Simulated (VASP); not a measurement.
Level of theory: PBE GGA, VASP's PBE PAW potentials (set 64) (plane waves; VASP 6.6.1).

VASP input:

INCAR:
```
! general
SYSTEM    =LiZn36O36
PREC      =Normal
ENCUT     =400   ! plane-wave cut-off (eV)
LREAL     =Auto
LASPH     =.TRUE.
ISYM      =0

! electronic loop
EDIFF     =1E-6   ! SCF stop (eV)
NELM      =100   ! most electronic steps
NELMIN    =4
ALGO      =Fast   ! Davidson, then RMM-DIIS
LMAXMIX   =4   ! l cut-off of mixed one-centre charges

! smearing
ISMEAR    =0   ! Gaussian
SIGMA     =0.05   ! width (eV)

! functional
GGA       =PE   ! PBE

! spin
ISPIN     =2
MAGMOM    =73*0.0137
NUPDOWN   =1

! output
LWAVE     =.TRUE.
LCHARG    =.FALSE.
LORBIT    =11   ! lm-projected

! other
LHYPERFINE=.TRUE.
```

**POSCAR**
```
LiZn36O36
1
    4.9323206973    -8.5430314063     0.0000000000
    4.9323206973     8.5430314063     0.0000000000
    0.0000000000     0.0000000000    10.5847754337
Zn O Li
36 36 1
Direct
  0.2219790188   0.1107180364   0.2513048397
  0.1104987440   0.2217483278   0.0035800876
  0.2157503562   0.0977355011   0.7590759994
  0.0980827016   0.2156805208   0.4899030707
  0.2218421029   0.4445065877   0.2512667528
  0.1100028175   0.5565754151   0.0038730575
  0.2156162310   0.4507318516   0.7591224954
  0.1106283303   0.5554142231   0.4994638083
  0.2231001403   0.7782075590   0.2508141959
  0.1099475167   0.8865013491   0.0039001462
  0.2223238618   0.7775520970   0.7513177576
  0.1107860891   0.8886399881   0.4994815047
  0.5572898961   0.1093372259   0.2458091479
  0.4448093947   0.2215649320   0.0037164510
  0.5537418323   0.1126891198   0.7485821118
  0.4509006280   0.2152952742   0.4898494544
  0.5554646373   0.4443445879   0.2513954578
  0.4447256387   0.5561045468   0.0037119569
  0.5684661915   0.4505369527   0.7593514421
  0.4505182428   0.5683525626   0.4899110886
  0.5571516484   0.7809725199   0.2459339515
  0.4445949205   0.8887870365   0.9969564787
  0.5535191361   0.7734663178   0.7484990910
  0.4432067992   0.8881159215   0.5012759869
  0.8856407653   0.1094205427   0.2458552801
  0.7778577232   0.2220071110   0.9969097728
  0.8928686196   0.1127629812   0.7484683153
  0.7782558487   0.2230559937   0.5012958525
  0.8882844027   0.4434780762   0.2508521255
  0.7798347949   0.5564962602   0.0040555324
  0.8887430311   0.4440732029   0.7513731086
  0.7771488034   0.5552082669   0.4996369563
  0.8882908964   0.7781816111   0.2508666621
  0.7776662467   0.8889575172   0.9969525281
  0.8886780618   0.7775260886   0.7515126168
  0.7782246713   0.8881427084   0.5013646743
  0.2236318499   0.1139758981   0.4427957344
  0.1106227912   0.2219030107   0.1927548190
  0.2219302949   0.1102323619   0.9441994157
  0.1214236601   0.2271977241   0.6853830196
  0.2233766098   0.4428909095   0.4426838026
  0.1109288620   0.5554966084   0.1925159277
  0.2218763786   0.4446874859   0.9442574870
  0.1096587906   0.5566343713   0.6890659755
  0.2225338520   0.7779133084   0.4403079830
  0.1109871770   0.8888379527   0.1925654424
  0.2213058841   0.7771837880   0.9399811773
  0.1095942644   0.8858993435   0.6890748870
  0.5588451250   0.1075091590   0.4360286244
  0.4445864596   0.2217986590   0.1928778589
  0.5545956947   0.1120073398   0.9373014192
  0.4394466904   0.2268781926   0.6854124706
  0.5518929229   0.4424839816   0.4428647946
  0.4445134401   0.5559509957   0.1928753458
  0.5561071416   0.4445394721   0.9443098323
  0.4391404088   0.5449709552   0.6853792100
  0.5588790892   0.7843259001   0.4361390209
  0.4434524899   0.8882991529   0.1862700039
  0.5544224266   0.7753725672   0.9372476005
  0.4447477677   0.8887107053   0.6902764400
  0.8821597336   0.1074745241   0.4361031887
  0.7782940161   0.2231099561   0.1862529727
  0.8911714361   0.1121307244   0.9371867424
  0.7776946499   0.2216673789   0.6902813293
  0.8881594367   0.4437459343   0.4403505336
  0.7773922594   0.5553886211   0.1927036368
  0.8892980728   0.4453195877   0.9400278724
  0.7803446130   0.5566669927   0.6891975824
  0.8883803358   0.7776530477   0.4403350521
  0.7781236685   0.8884101520   0.1862502016
  0.8892291852   0.7771245087   0.9401530430
  0.7775419081   0.8887516526   0.6903380677
  0.3334768727   0.3329792620   0.6237537256
```

KPOINTS:
```
Automatic mesh
0
Gamma
1 1 1
0 0 0
```

POTCAR, in this order: Zn O Li (PBE.64 set). Program: vasp_gam. Read from the step before: WAVECAR.

Output

OSZICAR:
```
       N       E                     dE             d eps       ncg     rms          rms(c)
DAV:   1    -0.323153691031E+03   -0.32315E+03   -0.17169E-05  1576   0.614E-02    0.514E-03
RMM:   2    -0.323153690343E+03    0.68848E-06   -0.11408E-05  1723   0.805E-03    0.441E-03
RMM:   3    -0.323153689764E+03    0.57921E-06   -0.22925E-06  1193   0.390E-03    0.152E-03
RMM:   4    -0.323153689419E+03    0.34469E-06   -0.84829E-07  1129   0.163E-03
   1 F= -.32315369E+03 E0= -.32315369E+03  d E =-.109727E-11  mag=     1.0000
```

OUTCAR:
```
------------------------ aborting loop because EDIFF is reached ----------------------------------------
  FORCE on cell =-STRESS in cart. coord.  units (eV):
  Direction    XX          YY          ZZ          XY          YZ          ZX
  --------------------------------------------------------------------------------------
  Total      -14.8535135    -14.3677954    -17.3278906     -0.0118553     -0.0107775     -0.0060571
  in kB      -26.6787098    -25.8063012    -31.1229909     -0.0212936     -0.0193576     -0.0108792
  external PRESSURE =     -27.8693340 kB  Pullay stress =       0.0000000 kB
  volume of cell :      892.02
      direct lattice vectors                 reciprocal lattice vectors
     4.932320697 -8.543031406  0.000000000     0.101372159 -0.058527234  0.000000000
     4.932320697  8.543031406  0.000000000     0.101372159  0.058527234  0.000000000
     0.000000000  0.000000000 10.584775434     0.000000000  0.000000000  0.094475316
 POSITION                                       TOTAL-FORCE (eV/Angst)
 -----------------------------------------------------------------------------------
      1.64097     -0.95051      2.66001        -0.002239     -0.003156     -0.006882
      1.63875      0.95041      0.03789        -0.008495      0.005519      0.003090
      1.54621     -1.00820      8.03465         0.004609      0.005579      0.020291
      1.54758      1.00464      5.18551         0.003205     -0.000039      0.012577
      3.28665      1.90223      2.65960         0.001217      0.000683     -0.011015
      3.28778      3.81508      0.04100        -0.001567      0.009246      0.004756
      3.28664      2.00860      8.03514        -0.000212     -0.008010      0.017375
      3.28514      3.79982      5.28671         0.002976     -0.001434      0.001338
      4.93877      4.74230      2.65481         0.003447     -0.002271      0.003413
      4.91481      6.63412      0.04128        -0.007016     -0.003776      0.006907
      4.93171      4.74333      7.95253         0.004805      0.006675     -0.011858
      4.92949      6.64523      5.28690         0.004357     -0.001662      0.001570
      3.28802     -3.82687      2.60183        -0.001617      0.007893      0.001015
      3.28677     -1.90718      0.03934        -0.001495     -0.008118      0.002903
      3.28705     -3.76793      7.92357        -0.001495     -0.014075     -0.010204
      3.28589     -2.01278      5.18495        -0.001924      0.016551      0.016163
      4.93138     -0.94930      2.66096         0.007302     -0.005109     -0.014438
      4.93642      0.95151      0.03929         0.009923      0.004545      0.004758
      5.02605     -1.00747      8.03756        -0.003486      0.004099      0.006977
      5.02540      1.00666      5.18560         0.004437     -0.003656      0.014430
      6.60006      1.91211      2.60316        -0.005990     -0.003119      0.000080
      6.57667      3.79475     10.55256        -0.003007     -0.002504     -0.005878
      6.54512      1.87902      7.92269         0.015371      0.008980     -0.007676
      6.56651      3.80087      5.30589        -0.007236      0.001711     -0.005756
      4.90796     -6.63127      2.60232         0.004688     -0.001762      0.003243
      4.93165     -4.74865     10.55207         0.000329      0.002316     -0.003248
      4.96010     -6.66447      7.92237        -0.012240      0.011464     -0.009838
      4.93879     -4.74309      5.30610         0.003775      0.000493     -0.007170
      6.56868     -3.79999      2.65521        -0.006265     -0.001949     -0.000338
      6.59121     -1.90799      0.04293         0.006126     -0.005508      0.005824
      6.57388     -3.79883      7.95312         0.000189      0.000206     -0.009501
      6.57161     -1.89604      5.28854         0.006673     -0.004086     -0.000033
      8.21958     -0.94067      2.65537        -0.000976      0.005050     -0.004222
      8.22032      0.95076     10.55252        -0.004045     -0.001278     -0.005555
      8.21825     -0.94957      7.95459         0.003106      0.000233     -0.013416
      8.21906      0.93903      5.30683        -0.001184     -0.006955     -0.006491
      1.66519     -0.93679      4.68689         0.014022      0.003116      0.011428
      1.64012      0.95067      2.04027         0.008977     -0.002014     -0.004634
      1.63833     -0.95424      9.99414        -0.003506      0.001111      0.007947
      1.71951      0.90363      7.25463         0.000364      0.001978      0.008938
      3.28625      1.87532      4.68571        -0.003385     -0.010741      0.010826
      3.28702      3.79796      2.03774         0.000403     -0.005667      0.000011
      3.28771      1.90348      9.99475        -0.003809      0.002252      0.007481
      3.28637      3.81853      7.29361        -0.000833     -0.004097     -0.009337
      4.93453      4.74462      4.66056        -0.009966      0.002125     -0.007633
      4.93146      6.64520      2.03826         0.001727      0.000926     -0.003456
      4.92487      4.74888      9.94949         0.001732      0.000138     -0.000609
      4.91009      6.63200      7.29370        -0.000705     -0.000515     -0.005433
      3.28667     -3.85578      4.61527         0.000186     -0.007722     -0.004374
      3.28683     -1.90328      2.04157        -0.000534      0.007015     -0.007266
      3.28790     -3.78105      9.92113        -0.000591     -0.014760     -0.004344
      3.28653     -1.81598      7.25494         0.002586     -0.001332      0.009501
      4.90459     -0.93468      4.68762        -0.006350      0.000230      0.012361
      4.93461      0.95201      2.04154        -0.010788     -0.003744     -0.005589
      4.93551     -0.95313      9.99531         0.000994     -0.001806      0.017548
      4.85395      0.90411      7.25459        -0.000419     -0.000450      0.011499
      6.62512      1.92600      4.61643         0.002740     -0.000833     -0.002843
      6.56863      3.80034      1.97163         0.003504     -0.002614      0.003829
      6.55898      1.88758      9.92056         0.012356      0.008931     -0.005990
      6.57704      3.79279      7.30642         0.000178      0.003139     -0.004464
      4.88119     -6.61816      4.61605        -0.007631      0.006031     -0.003729
      4.93925     -4.74295      1.97145        -0.004837     -0.002365      0.003237
      4.94861     -6.65537      9.91991        -0.011912      0.006704     -0.003557
      4.92917     -4.75016      7.30647        -0.002276     -0.000618     -0.003881
      6.56938     -3.79664      4.66101         0.010160     -0.001175     -0.008077
      6.57370     -1.89658      2.03972        -0.001472     -0.001080     -0.005581
      6.58276     -3.79292      9.94998        -0.001962     -0.003960      0.000753
      6.59457     -1.91088      7.29500        -0.008928      0.006109     -0.009128
      8.21741     -0.94595      4.66085        -0.000445     -0.009622     -0.008093
      8.21988      0.94218      1.97142        -0.000241      0.003305      0.005342
      8.21899     -0.95771      9.95131         0.002216      0.003198     -0.002966
      8.21869      0.95007      7.30707        -0.000001      0.002332     -0.003465
      3.28718     -0.00425      6.60229         0.002399      0.003699      0.010555
 -----------------------------------------------------------------------------------
    total drift:                                0.018431     -0.006889     -0.001558
  FREE ENERGIE OF THE ION-ELECTRON SYSTEM (eV)
  ---------------------------------------------------
  free  energy   TOTEN  =      -323.1536894190 eV

  energy  without entropy=     -323.1536894190  energy(sigma->0) =     -323.15368942

 total charge

# of ion       s       p       d       tot
------------------------------------------
    1        0.447   0.454   9.891  10.792
    2        0.447   0.454   9.891  10.792
    3        0.460   0.458   9.886  10.805
    4        0.462   0.469   9.889  10.821
    5        0.447   0.454   9.891  10.792
    6        0.448   0.455   9.891  10.795
    7        0.460   0.458   9.886  10.805
    8        0.445   0.450   9.890  10.785
    9        0.447   0.456   9.892  10.795
   10        0.448   0.455   9.891  10.794
   11        0.449   0.459   9.892  10.800
...
```
(Selected blocks of OUTCAR.)

At this cut-off the stress carries a Pulay error, which pulls relaxed volumes low.  The supercell is sampled at Γ alone, which is coarse: total energies, pressure and levels can be off, energies of defects by several tenths of an eV.

The cell is a supercell with a defect, built from ZnO (wurtzite): Li_i.
